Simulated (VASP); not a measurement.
The cell holds one GaSb (zinc blende) (110) slab, with vacuum along c, ions free to move until forces fall under 0.03 eV/Å, no reconstruction beyond this cell, dipole correction on. Ionisation potential and electron affinity count from the cell's own band edges, surface states included.

Given:

```
GaSb
1.0
    6.21779     0.00000     0.00000
    0.00000     4.39664     0.00000
    0.00000     0.00000    28.47957
Ga Sb
6 6
Direct
  0.94349   0.00000   0.67540
  0.52179   0.50000   0.61980
  0.01581   0.00000   0.53714
  0.51581   0.50000   0.46286
  0.02179   0.00000   0.38020
  0.44349   0.50000   0.32460
  0.26982   0.00000   0.61470
  0.73455   0.50000   0.70300
  0.26455   0.00000   0.45964
  0.76455   0.50000   0.54036
  0.23455   0.00000   0.29700
  0.76982   0.50000   0.38530
```

All values below come from PBE GGA, VASP's PBE PAW potentials (set 64) (plane waves; VASP). Settings: 400 eV cut-off, 4×5×1 Γ-centred mesh, Gaussian smearing of 0.050 eV, potentials Ga_d Sb.

Slab and bulk use different k-meshes, so the surface energy is good to a few per cent at best.

Question: Predict its surface energy, ionisation potential, electron affinity.

Answer: 
```json
{
 "surface_energy": "0.46 J/m²",
 "ionisation_potential": "4.46 eV",
 "electron_affinity": "4.02 eV"
}
```

The cell is a thin slab with vacuum, built from GaSb (zinc blende): (110) face.
